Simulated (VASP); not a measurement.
The input files of a VASP run:

### INCAR
```
SYSTEM = SnTe
PREC = Accurate
ENCUT = 400
EDIFF = 1E-6
NELM = 100
ALGO = Normal
LREAL = .FALSE.
LASPH = .TRUE.
ISMEAR = 0
SIGMA = 0.05
GGA = PE
LMAXMIX = 4
LWAVE = .FALSE.
LCHARG = .FALSE.
ISIF = 2
IBRION = 2
NSW = 40
EDIFFG = 0.01
```

**POSCAR**
```
SnTe
1
    0.0000000000     3.2232000000     3.2232000000
    3.2232000000     0.0000000000     3.2232000000
    3.2232000000     3.2232000000     0.0000000000
Sn Te
1 1
Direct
 -0.0108587739   0.0108587739   0.0263713080
  0.5000000000   0.5000000000   0.5000000000
```

KPOINTS:
```
Automatic mesh
0
Gamma
6 6 6
0 0 0
```

POTCAR, in this order: Sn_d Te (PBE.64 set). Program: vasp_std.

Question: What happens when VASP runs on this input?

Answer: There is a fault: EDIFFG is positive, so the stop tests the energy change and not the forces. The run ends without an error. Against the sound run, the energy per atom (σ→0) goes up by 0.001 eV/atom; the pressure decreases by 0.21 GPa; the largest force rises by 0.043 eV/Å; the band gap falls by 0.11 eV.

standard output:
```
 POSCAR found type information on POSCAR SnTe
 POSCAR found :  2 types and       2 ions
 Reading from existing POTCAR
 Reading from existing POTCAR
 LDA part: xc-table for (Slater+PW92), standard interpolation
 POSCAR, INCAR and KPOINTS ok, starting setup
 WAVECAR not read
 entering main loop
       N       E                     dE             d eps       ncg     rms          rms(c)
DAV:   1     0.109006356009E+03    0.10901E+03   -0.84608E+03  1904   0.139E+03
DAV:   2     0.143446189203E+01   -0.10757E+03   -0.10571E+03  2054   0.321E+02
DAV:   3    -0.740055241638E+01   -0.88350E+01   -0.87556E+01  2444   0.910E+01
DAV:   4    -0.762854790453E+01   -0.22800E+00   -0.22793E+00  2176   0.160E+01
DAV:   5    -0.763776862028E+01   -0.92207E-02   -0.92205E-02  2624   0.300E+00    0.409E+00
DAV:   6    -0.756665030329E+01    0.71118E-01   -0.18288E-01  2296   0.308E+00    0.261E+00
DAV:   7    -0.756752802662E+01   -0.87772E-03   -0.59481E-02  2358   0.134E+00    0.885E-01
DAV:   8    -0.756824831188E+01   -0.72029E-03   -0.72823E-03  2060   0.790E-01    0.169E-01
DAV:   9    -0.756836614734E+01   -0.11784E-03   -0.64295E-04  2404   0.254E-01    0.401E-02
DAV:  10    -0.756838813680E+01   -0.21989E-04   -0.83380E-05  2012   0.751E-02    0.253E-02
DAV:  11    -0.756839736052E+01   -0.92237E-05   -0.30111E-05  2024   0.422E-02    0.179E-02
DAV:  12    -0.756839726413E+01    0.96390E-07   -0.17373E-06  2106   0.842E-03
   1 F= -.75683973E+01 E0= -.75683941E+01  d E =-.756840E+01
 curvature:   0.00 expect dE= 0.000E+00 dE for cont linesearch  0.000E+00
 trial: gam= 0.00000 g(F)=  0.232E-03 g(S)=  0.000E+00 ort = 0.000E+00 (trialstep = 0.100E+01)
 search vector abs. value=  0.232E-03
 reached required accuracy - stopping structural energy minimisation
```

File OUTCAR:
```
------------------------ aborting loop because EDIFF is reached ----------------------------------------
  FORCE on cell =-STRESS in cart. coord.  units (eV):
  Direction    XX          YY          ZZ          XY          YZ          ZX
  --------------------------------------------------------------------------------------
  Total       -0.1389474     -0.2593600     -0.2837304      0.0337208      0.0000000      0.0000000
  in kB       -3.3240638     -6.2047155     -6.7877318      0.8067096      0.0000000      0.0000000
  external PRESSURE =      -5.4388370 kB  Pullay stress =       0.0000000 kB
  volume of cell :       66.97
      direct lattice vectors                 reciprocal lattice vectors
     0.000000000  3.223200000  3.223200000    -0.155125341  0.155125341  0.155125341
     3.223200000  0.000000000  3.223200000     0.155125341 -0.155125341  0.155125341
     3.223200000  3.223200000  0.000000000     0.155125341  0.155125341 -0.155125341
 POSITION                                       TOTAL-FORCE (eV/Angst)
 -----------------------------------------------------------------------------------
      0.12000      3.27320      3.22320         0.047592      0.011839      0.000000
      3.22320      3.22320      3.22320        -0.047592     -0.011839      0.000000
 -----------------------------------------------------------------------------------
    total drift:                               -0.000096      0.000294     -0.000000
  FREE ENERGIE OF THE ION-ELECTRON SYSTEM (eV)
  ---------------------------------------------------
  free  energy   TOTEN  =        -7.5683972641 eV

  energy  without entropy=       -7.5683909693  energy(sigma->0) =       -7.56839412

 reached required accuracy - stopping structural energy minimisation
```
(Selected blocks of OUTCAR.)

To mend it, set EDIFFG = -0.01.

The mended run (PBE GGA, plane waves, VASP's PBE PAW potentials (set 64)) converges, and its OSZICAR ends with
```
   5 F= -.75700492E+01 E0= -.75700492E+01  d E =-.165193E-02
```

The compound is SnTe in the rock salt structure, which distorts at low temperature. The cell was not relaxed at this level, atoms are displaced from their ideal sites.
